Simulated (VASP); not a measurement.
# LaS (P6_3/mmc) in VASP: a series of runs, part 2 of 2

VASP 6.6.1.

## 3. Relaxation of shape and atoms at fixed volume, PBEsol (25.09 Å³/atom)

This run uses another cell than the first one, of 25.09 Å³/atom.

Contents of INCAR:

```
SYSTEM = LaS
PREC = Accurate ; ENCUT = 600
EDIFF = 1E-7 ; ISMEAR = 0
SIGMA = 0.05 ; LREAL = .FALSE.
LASPH = .TRUE. ; NELM = 60
ALGO = Normal ; ISIF = 4
LWAVE = .FALSE. ; LCHARG = .FALSE.
GGA = PS ; IBRION = 2
NSW = 60 ; EDIFFG = -0.01
```

Contents of KPOINTS:

```
Automatic mesh
0
G
  8 8 6
  0 0 0
```

Contents of POSCAR:

```
LaS
1.0
    4.0678278939      0.0000000000      0.0000000000
   -2.0339139470      3.5228422943      0.0000000000
    0.0000000000      0.0000000000      7.0046161192
La S
2 2
Direct
    0.3333333333      0.6666666667      0.2500000000
    0.6666666667      0.3333333333      0.7500000000
    0.0000000000      0.0000000000      0.0000000000
    0.0000000000      0.0000000000      0.5000000000
```

Potentials or basis: VASP PAW PBE potentials, release 64 (La, S).

Launch:

```
cat potpaw_PBE.64/La/POTCAR potpaw_PBE.64/S/POTCAR > POTCAR
mpirun -np 1 vasp_std > vasp.out
```

OUTCAR:

```text
SYSTEM = LaS
   PREC = Accurate
   ENCUT = 600
   EDIFF = 1E-7
   ISMEAR = 0
   LREAL = .FALSE.
   LASPH = .TRUE.
   NELM = 60
   ISIF = 4
   GGA = PS
   IBRION = 2
   NSW = 60
   EDIFFG = -0.01

 ion  position               nearest neighbor table
   1  0.333  0.667  0.250-   3 2.93   4 2.93   3 2.93   4 2.93   3 2.93   4 2.93
   2  0.667  0.333  0.750-   3 2.93   4 2.93   3 2.93   4 2.93   3 2.93   4 2.93
   3  0.000  0.000  0.000-   1 2.93   2 2.93   1 2.93   2 2.93   2 2.93   1 2.93
   4  0.000  0.000  0.500-   1 2.93   2 2.93   1 2.93   2 2.93   2 2.93   1 2.93

  LATTYP: Found a hexagonal cell.
 ALAT       =     4.0678278939
 C/A-ratio  =     1.7219548865

  Lattice vectors:

 A1 = (   4.0678278939,   0.0000000000,   0.0000000000)
 A2 = (  -2.0339139470,   3.5228422943,   0.0000000000)
 A3 = (   0.0000000000,   0.0000000000,   7.0046161192)

Analysis of symmetry for initial positions (statically):
=====================================================================
 Subroutine PRICEL returns:
 Original cell was already a primitive cell.

 Routine SETGRP: Setting up the symmetry group for a
 hexagonal supercell.

 Subroutine GETGRP returns: Found 24 space group operations
 (whereof 12 operations were pure point group operations)
 out of a pool of 24 trial point group operations.

The static configuration has the point symmetry D_3d.
 The point group associated with its full space group is D_6h.

Analysis of symmetry for dynamics (positions and initial velocities):
=====================================================================
 Subroutine PRICEL returns:
 Original cell was already a primitive cell.

 Routine SETGRP: Setting up the symmetry group for a
 hexagonal supercell.

 Subroutine GETGRP returns: Found 24 space group operations
 (whereof 12 operations were pure point group operations)
 out of a pool of 24 trial point group operations.

The dynamic configuration has the point symmetry D_3d.
 The point group associated with its full space group is D_6h.

 Subroutine INISYM returns: Found 24 space group operations
 (whereof 12 operations are pure point group operations),
 and found     1 'primitive' translations

----------------------------------------------------------------------------------------

                                     Primitive cell

  volume of cell :     100.3784

  direct lattice vectors                    reciprocal lattice vectors
     4.067827894  0.000000000  0.000000000     0.245831443  0.141930850  0.000000000
    -2.033913947  3.522842294  0.000000000     0.000000000  0.283861699  0.000000000
     0.000000000  0.000000000  7.004616119     0.000000000  0.000000000  0.142762998

  length of vectors
     4.067827894  4.067827894  7.004616119     0.283861699  0.283861699  0.142762998

  position of ions in fractional coordinates (direct lattice)
[... 109 lines left out ...]
   LHFCALC =     F    Hartree Fock is set to
   AEXX    =    0.0000 exact exchange contribution
   IVDW    =     0    specifies the selected vdW correction
   LEPSILON=     F    determine dielectric tensor
   LRPA    =     F    only Hartree local field effects (RPA)
 conjugate gradient relaxation of ions
 non-spin polarized calculation
 Gauss-broadening in eV      SIGMA  =   0.05
  energy-cutoff  :      600.00
  volume of cell :      100.38
 maximum number of plane-waves:      3364
   NGX = 17   NGY = 17   NGZ = 27

--------------------------------------- Ionic step        1  -------------------------------------------

 number of electron      33.9999999 magnetization

 Free energy of the ion-electron system (eV)
  ---------------------------------------------------
  ext. energy  EPLUGINS =         0.00000000
  ---------------------------------------------------
  free energy    TOTEN  =       -28.11644953 eV

  energy without entropy =      -28.11362047  energy(sigma->0) =      -28.11503500

------------------------ aborting loop because EDIFF is reached ----------------------------------------

  FORCE on cell =-STRESS in cart. coord.  units (eV):
  Direction    XX          YY          ZZ          XY          YZ          ZX
  --------------------------------------------------------------------------------------
  -------------------------------------------------------------------------------------
  Total       -1.0281466     -1.0281466     -1.1098750      0.0000000     -0.0000000      0.0000000
  in kB      -16.4106397    -16.4106397    -17.7151381      0.0000000     -0.0000000      0.0000000
  external PRESSURE =     -16.8454725 kB  Pullay stress =       0.0000000 kB

 VOLUME and BASIS-vectors are now :
 -----------------------------------------------------------------------------
  energy-cutoff  :      600.00
  volume of cell :      100.38
      direct lattice vectors                 reciprocal lattice vectors
     4.067827894  0.000000000  0.000000000     0.245831443  0.141930850  0.000000000
    -2.033913947  3.522842294  0.000000000     0.000000000  0.283861699  0.000000000
     0.000000000  0.000000000  7.004616119     0.000000000  0.000000000  0.142762998

 POSITION                                       TOTAL-FORCE (eV/Angst)
 -----------------------------------------------------------------------------------
     -0.00000      2.34856      1.75115        -0.000000      0.000000      0.000000
      2.03391      1.17428      5.25346         0.000000     -0.000000      0.000000
      0.00000      0.00000      0.00000         0.000000      0.000000      0.000000
      0.00000      0.00000      3.50231         0.000000      0.000000      0.000000
 -----------------------------------------------------------------------------------
    total drift:                               -0.000000      0.000000     -0.000000

  FREE ENERGIE OF THE ION-ELECTRON SYSTEM (eV)
  ---------------------------------------------------
  free  energy   TOTEN  =       -28.1164495325 eV

  energy  without entropy=      -28.1136204720  energy(sigma->0) =      -28.11503500

--------------------------------------- Ionic step        2  -------------------------------------------

 number of electron      33.9999999 magnetization

 Free energy of the ion-electron system (eV)
  ---------------------------------------------------
  ext. energy  EPLUGINS =         0.00000000
  ---------------------------------------------------
  free energy    TOTEN  =       -28.11648869 eV

  energy without entropy =      -28.11364144  energy(sigma->0) =      -28.11506507

 E-fermi :   8.6814     XC(G=0): -10.2452

 val. band max:        8.6791599872   @ k =   0.3750   0.2500   0.3333
 cond. band min:       8.7111118657   @ k =   0.2500   0.2500   0.5000
 fundamental gap:      0.0319518785
 Fermi energy:         8.6814084209

 k-point     1 :       0.0000    0.0000    0.0000
  band No.  band energies     occupation
      1     -24.3121      2.00000
      2     -24.2480      2.00000
      3      -9.0593      2.00000
      4      -7.8839      2.00000
      5      -7.8127      2.00000
      6      -7.8127      2.00000
[... 565 lines left out ...]
     20      10.2412      0.00000
     21      10.3035      0.00000

 [... further k-points ...]
[... 5 lines left out ...]
  --------------------------------------------------------------------------------------
  -------------------------------------------------------------------------------------
  Total       -1.0424036     -1.0424036     -1.0759865      0.0000000     -0.0000000      0.0000000
  in kB      -16.6382021    -16.6382021    -17.1742314      0.0000000     -0.0000000      0.0000000
  external PRESSURE =     -16.8168785 kB  Pullay stress =       0.0000000 kB

 VOLUME and BASIS-vectors are now :
 -----------------------------------------------------------------------------
  energy-cutoff  :      600.00
  volume of cell :      100.38
      direct lattice vectors                 reciprocal lattice vectors
     4.069164884  0.000000000  0.000000000     0.245750671  0.141884216  0.000000000
    -2.034582442  3.524000162  0.000000000    -0.000000000  0.283768432  0.000000000
     0.000000000 -0.000000000  7.000013914     0.000000000 -0.000000000  0.142856859

 POSITION                                       TOTAL-FORCE (eV/Angst)
 -----------------------------------------------------------------------------------
     -0.00000      2.34933      1.75000         0.000000      0.000000      0.000000
      2.03458      1.17467      5.25001        -0.000000     -0.000000      0.000000
      0.00000      0.00000      0.00000        -0.000000     -0.000000      0.000000
      0.00000     -0.00000      3.50001        -0.000000     -0.000000      0.000000
 -----------------------------------------------------------------------------------
    total drift:                               -0.000000      0.000000     -0.000000

  FREE ENERGIE OF THE ION-ELECTRON SYSTEM (eV)
  ---------------------------------------------------
  free  energy   TOTEN  =       -28.1164886925 eV

  energy  without entropy=      -28.1136414426  energy(sigma->0) =      -28.11506507

 reached required accuracy - stopping structural energy minimisation
```

OSZICAR:

```text
N       E                     dE             d eps       ncg     rms          rms(c)
DAV:   1     0.374910601949E+03    0.37491E+03   -0.13893E+04  1680   0.247E+03
DAV:   2     0.421929722247E+02   -0.33272E+03   -0.32711E+03  2760   0.388E+02
DAV:   3    -0.209769936888E+02   -0.63170E+02   -0.62269E+02  2809   0.206E+02
[... 15 lines left out ...]
DAV:   1    -0.281165336319E+02   -0.84064E-04   -0.68240E-03  3098   0.155E+00    0.395E-02
DAV:   2    -0.281165063402E+02    0.27292E-04   -0.16851E-04  2846   0.136E-01    0.231E-02
DAV:   3    -0.281164890250E+02    0.17315E-04   -0.70415E-05  3216   0.111E-01    0.568E-03
DAV:   4    -0.281164887825E+02    0.24254E-06   -0.29597E-06  2872   0.160E-02    0.387E-03
DAV:   5    -0.281164886925E+02    0.90025E-07   -0.19129E-07  1504   0.518E-03
   2 F= -.28116489E+02 E0= -.28115065E+02  d E =-.391600E-04
```

Run time: 1.9 min. Hardware: 1 thread of Intel Xeon 6975P-C (Granite Rapids), shared host; peak memory 0.3 GiB.

What came out:

```yaml
Free_energy: -28.1165 eV
Energy_gained_by_relaxing: 0.0 meV/atom
Ionic_steps: 2
Pressure_after_relaxing: -1.7 GPa
Band_gap_on_the_k_mesh: zero (bands 17 and 18 overlap by 1.06 eV)
```

Final structure:
```
La S
1.0
     4.06916    0.00000    0.00000
    -2.03458    3.52400    0.00000
     0.00000    0.00000    7.00001
La S
2 2
Direct
  0.33333 0.66667 0.25000
  0.66667 0.33333 0.75000
  0.00000 0.00000 0.00000
  0.00000 0.00000 0.50000
```

Levels at points of the mesh, in eV from the Fermi level:
| k point | band 14 | band 15 | band 16 | band 17 | band 18 | band 19 | band 20 | band 21 |
| --- | --- | --- | --- | --- | --- | --- | --- | --- |
| (0.00, 0.00, 0.00) | -3.72 | -3.72 | -2.42 | -0.39 | 0.51 | 0.51 | 0.51 | 0.72 |
| (0.50, 0.00, 0.00) | -4.34 | -3.23 | -2.77 | -1.35 | 0.73 | 1.48 | 1.50 | 1.63 |
| (0.00, 0.00, 0.50) | -3.90 | -3.90 | -3.90 | 0.89 | 0.89 | 1.23 | 1.27 | 1.29 |
| (0.50, 0.00, 0.50) | -4.33 | -3.92 | -3.92 | -0.11 | -0.11 | 1.65 | 1.65 | 1.70 |

Caveat: the PAW data sets were made with another functional, which shifts forces and pressure a little; spin-orbit coupling is left out, which moves the levels of the heavy elements.

The gap in the log of VASP goes by the Fermi energy; the results here count the filled bands.